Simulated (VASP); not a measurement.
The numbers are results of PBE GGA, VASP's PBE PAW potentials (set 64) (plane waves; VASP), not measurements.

Input for VASP

### POSCAR
```
Na2S
1
    0.0000000000     3.2744410635     3.2744410635
    3.2744410635     0.0000000000     3.2744410635
    3.2744410635     3.2744410635     0.0000000000
Na S
2 1
Direct
  0.2500000000   0.2500000000   0.2500000000
  0.7500000000   0.7500000000   0.7500000000
  0.0000000000   0.0000000000   0.0000000000
```

**INCAR**
```
! general
SYSTEM   = Na2S
PREC     = Accurate
ENCUT    = 400
LREAL    = .False.
LASPH    = .True.

! electronic loop
EDIFF    = 1E-8
NELM     = 100
ALGO     = Normal

! smearing
ISMEAR   = 0
SIGMA    = 0.01

! functional
GGA      = PE

! output
LWAVE    = .False.
LCHARG   = .False.

! other
LEPSILON = .True.
```

KPOINTS:
```
K-points
0
gamma
6 6 6
0 0 0
```

POTCAR, in this order: Na_pv S (PBE.64 set). Program: vasp_std.

Output of the run:

### OSZICAR
```
...
RMM:  10    -0.558880612795E+02   -0.60255E-05   -0.16554E-04   855   0.300E-03
RMM:  11    -0.558880542630E+02    0.70165E-05   -0.88021E-05   758   0.237E-03
RMM:  12    -0.558880568922E+02   -0.26292E-05   -0.12201E-04   591   0.202E-03
RMM:  13    -0.558880531352E+02    0.37570E-05   -0.67528E-05   560   0.197E-03
RMM:  14    -0.558880639758E+02   -0.10841E-04   -0.19509E-04   528   0.195E-03
RMM:  15    -0.558880550260E+02    0.89499E-05   -0.94049E-05   507   0.196E-03
 Linear response to external field (no local field effect), progress :
  Direction:   1
       N       E                     dE             d eps       ncg     rms          rms(c)
RMM:   1    -0.498269769436E+00   -0.49827E+00   -0.12306E+00   661   0.660E+00
RMM:   2    -0.613896650266E+00   -0.11563E+00   -0.52716E-02   895   0.126E+00
RMM:   3    -0.614031844489E+00   -0.13519E-03   -0.13485E-03   837   0.217E-01
RMM:   4    -0.614039483623E+00   -0.76391E-05   -0.81081E-05   844   0.574E-02
RMM:   5    -0.614040104521E+00   -0.62090E-06   -0.27328E-06   853   0.102E-02
RMM:   6    -0.614040130851E+00   -0.26330E-07   -0.13504E-07   856   0.269E-03
RMM:   7    -0.614040133326E+00   -0.24754E-08   -0.96269E-09   830   0.720E-04
 Linear response to external field (no local field effect), progress :
  Direction:   2
       N       E                     dE             d eps       ncg     rms          rms(c)
RMM:   1    -0.468032753421E+00   -0.46803E+00   -0.91760E-01   662   0.660E+00
RMM:   2    -0.611782583311E+00   -0.14375E+00   -0.64126E-02   890   0.136E+00
RMM:   3    -0.611858549026E+00   -0.75966E-04   -0.14085E-03   842   0.218E-01
RMM:   4    -0.611866190279E+00   -0.76413E-05   -0.75910E-05   850   0.568E-02
RMM:   5    -0.611866685024E+00   -0.49475E-06   -0.23200E-06   856   0.940E-03
RMM:   6    -0.611866696725E+00   -0.11701E-07   -0.15495E-07   865   0.252E-03
RMM:   7    -0.611866693759E+00    0.29661E-08   -0.40555E-09   817   0.708E-04
 Linear response to external field (no local field effect), progress :
  Direction:   3
       N       E                     dE             d eps       ncg     rms          rms(c)
RMM:   1    -0.376334141398E+00   -0.37633E+00   -0.93205E-01   648   0.609E+00
RMM:   2    -0.437973490786E+00   -0.61639E-01   -0.38478E-02   875   0.114E+00
RMM:   3    -0.438081452594E+00   -0.10796E-03   -0.87547E-04   811   0.182E-01
RMM:   4    -0.438086879921E+00   -0.54273E-05   -0.43495E-05   811   0.467E-02
RMM:   5    -0.438087439575E+00   -0.55965E-06   -0.23646E-06   823   0.967E-03
RMM:   6    -0.438087452111E+00   -0.12535E-07   -0.14817E-07   829   0.274E-03
RMM:   7    -0.438087457885E+00   -0.57743E-08   -0.49589E-08   797   0.942E-04
 Linear response to external field, progress :
  Direction:   1
       N       E                     dE             d eps       ncg     rms          rms(c)
RMM:   1    -0.454842208441E+00   -0.45484E+00   -0.10997E+00  1226   0.642E+00
RMM:   2    -0.554517196298E+00   -0.99675E-01   -0.49441E-02  1643   0.124E+00    0.152E+00
RMM:   3    -0.502493539938E+00    0.52024E-01   -0.91925E-02  1395   0.119E+00    0.736E-01
RMM:   4    -0.527639145624E+00   -0.25146E-01   -0.81649E-02  1491   0.117E+00    0.252E-01
RMM:   5    -0.561174434011E+00   -0.33535E-01   -0.59641E-03  1492   0.528E-01    0.102E-01
RMM:   6    -0.559757724859E+00    0.14167E-02   -0.24672E-04  1389   0.106E-01    0.681E-02
RMM:   7    -0.559339909522E+00    0.41782E-03   -0.10069E-03  1440   0.115E-01    0.284E-02
RMM:   8    -0.560484210218E+00   -0.11443E-02   -0.50430E-05  1351   0.455E-02    0.674E-03
RMM:   9    -0.560516514867E+00   -0.32305E-04   -0.83479E-06  1570   0.149E-02    0.343E-03
RMM:  10    -0.560565605863E+00   -0.49091E-04   -0.88918E-06  1458   0.825E-03    0.996E-04
RMM:  11    -0.560557774187E+00    0.78317E-05    0.11576E-06  1460   0.265E-03    0.535E-04
RMM:  12    -0.560552906652E+00    0.48675E-05    0.23122E-07  1598   0.133E-03    0.929E-05
RMM:  13    -0.560552645224E+00    0.26143E-06    0.15923E-06  1391   0.421E-04    0.356E-05
RMM:  14    -0.560552165178E+00    0.48005E-06    0.36343E-07  1074   0.118E-04    0.431E-05
RMM:  15    -0.560552379311E+00   -0.21413E-06    0.17023E-08   971   0.786E-05    0.808E-06
 Linear response to external field, progress :
  Direction:   2
       N       E                     dE             d eps       ncg     rms          rms(c)
RMM:   1    -0.443442618258E+00   -0.44344E+00   -0.98572E-01  1233   0.643E+00
RMM:   2    -0.554539330059E+00   -0.11110E+00   -0.52358E-02  1645   0.126E+00    0.152E+00
RMM:   3    -0.502483672804E+00    0.52056E-01   -0.91469E-02  1399   0.119E+00    0.734E-01
RMM:   4    -0.527724779654E+00   -0.25241E-01   -0.82784E-02  1487   0.117E+00    0.252E-01
RMM:   5    -0.561377705473E+00   -0.33653E-01   -0.62299E-03  1492   0.537E-01    0.105E-01
RMM:   6    -0.559727105050E+00    0.16506E-02   -0.30976E-04  1385   0.112E-01    0.649E-02
RMM:   7    -0.559350124531E+00    0.37698E-03   -0.10440E-03  1446   0.117E-01    0.276E-02
RMM:   8    -0.560498750267E+00   -0.11486E-02   -0.64961E-05  1357   0.462E-02    0.672E-03
RMM:   9    -0.560514634583E+00   -0.15884E-04   -0.78661E-06  1573   0.156E-02    0.329E-03
RMM:  10    -0.560564708375E+00   -0.50074E-04   -0.46762E-06  1470   0.761E-03    0.936E-04
RMM:  11    -0.560559105799E+00    0.56026E-05   -0.29440E-06  1450   0.249E-03    0.432E-04
RMM:  12    -0.560551874873E+00    0.72309E-05    0.60577E-07  1633   0.126E-03    0.790E-05
RMM:  13    -0.560551812773E+00    0.62100E-07    0.13310E-06  1301   0.362E-04    0.174E-05
RMM:  14    -0.560551551740E+00    0.26103E-06    0.25118E-07  1118   0.145E-04    0.170E-05
RMM:  15    -0.560551565737E+00   -0.13997E-07   -0.84195E-09   532   0.563E-05    0.286E-06
 Linear response to external field, progress :
  Direction:   3
       N       E                     dE             d eps       ncg     rms          rms(c)
RMM:   1    -0.444351823671E+00   -0.44435E+00   -0.99481E-01  1236   0.643E+00
RMM:   2    -0.554541714221E+00   -0.11019E+00   -0.52805E-02  1648   0.126E+00    0.152E+00
RMM:   3    -0.502485352740E+00    0.52056E-01   -0.91472E-02  1397   0.119E+00    0.733E-01
RMM:   4    -0.527719459392E+00   -0.25234E-01   -0.82766E-02  1487   0.117E+00    0.252E-01
RMM:   5    -0.561366594673E+00   -0.33647E-01   -0.62180E-03  1492   0.537E-01    0.105E-01
RMM:   6    -0.559710492601E+00    0.16561E-02   -0.31273E-04  1386   0.112E-01    0.644E-02
RMM:   7    -0.559351128197E+00    0.35936E-03   -0.10507E-03  1445   0.117E-01    0.280E-02
RMM:   8    -0.560499544818E+00   -0.11484E-02   -0.70121E-05  1360   0.468E-02    0.678E-03
RMM:   9    -0.560515569308E+00   -0.16024E-04   -0.73123E-06  1580   0.157E-02    0.316E-03
RMM:  10    -0.560564249263E+00   -0.48680E-04   -0.76443E-06  1463   0.755E-03    0.846E-04
RMM:  11    -0.560559055067E+00    0.51942E-05   -0.14965E-07  1441   0.246E-03    0.377E-04
RMM:  12    -0.560551897513E+00    0.71576E-05    0.14062E-06  1639   0.121E-03    0.690E-05
RMM:  13    -0.560551714786E+00    0.18273E-06    0.75977E-07  1275   0.350E-04    0.158E-05
RMM:  14    -0.560551496682E+00    0.21810E-06    0.19695E-07  1079   0.139E-04    0.142E-05
RMM:  15    -0.560551524786E+00   -0.28104E-07   -0.44610E-09   512   0.543E-05    0.211E-06
```

### OUTCAR
```
------------------------ aborting loop because EDIFF is reached ----------------------------------------

 HEAD OF MICROSCOPIC STATIC DIELECTRIC TENSOR (INDEPENDENT PARTICLE, excluding Hartree and local field effects)
 ------------------------------------------------------
           3.858807    -0.000000     0.000000
          -0.000000     3.858807    -0.000000
          -0.000000     0.000000     3.858807
 ------------------------------------------------------

 MACROSCOPIC STATIC DIELECTRIC TENSOR (including local field effects in DFT)
 ------------------------------------------------------
           3.500185    -0.000000     0.000000
          -0.000000     3.500185     0.000000
          -0.000000    -0.000000     3.500185
 ------------------------------------------------------

 PIEZOELECTRIC TENSOR (including local field effects)  for field in x, y, z        (e  Angst)
          XX          YY          ZZ          XY          YZ          ZX
  --------------------------------------------------------------------------------
  x     0.00000     0.00000     0.00000     0.00000     0.00000     0.00000
  y     0.00000     0.00000     0.00000     0.00000     0.00000     0.00000
  z     0.00000     0.00000     0.00000     0.00000     0.00000     0.00000

 PIEZOELECTRIC TENSOR (including local field effects)  for field in x, y, z        (C/m^2)
          XX          YY          ZZ          XY          YZ          ZX
  --------------------------------------------------------------------------------
  x     0.00000     0.00000     0.00000     0.00000     0.00000     0.00000
  y     0.00000     0.00000     0.00000     0.00000     0.00000     0.00000
  z     0.00000     0.00000     0.00000     0.00000     0.00000     0.00000

 BORN EFFECTIVE CHARGES (including local field effects) (in |e|, cummulative output)
 ---------------------------------------------------------------------------------
 ion    1
    1     0.96583     0.00000     0.00000
    2     0.00000     0.96583     0.00000
    3     0.00000    -0.00000     0.96583
 ion    2
    1     0.96583    -0.00000    -0.00000
    2    -0.00000     0.96583    -0.00000
    3     0.00000     0.00000     0.96583
 ion    3
    1    -1.93165     0.00000    -0.00000
    2     0.00000    -1.93165    -0.00000
    3    -0.00000    -0.00000    -1.93165
```
(Selected blocks of OUTCAR.)

The dielectric response may not be converged in the k-mesh; for small gaps it tends to come out too large.

The compound is Na2S in the antifluorite structure. It was relaxed first.
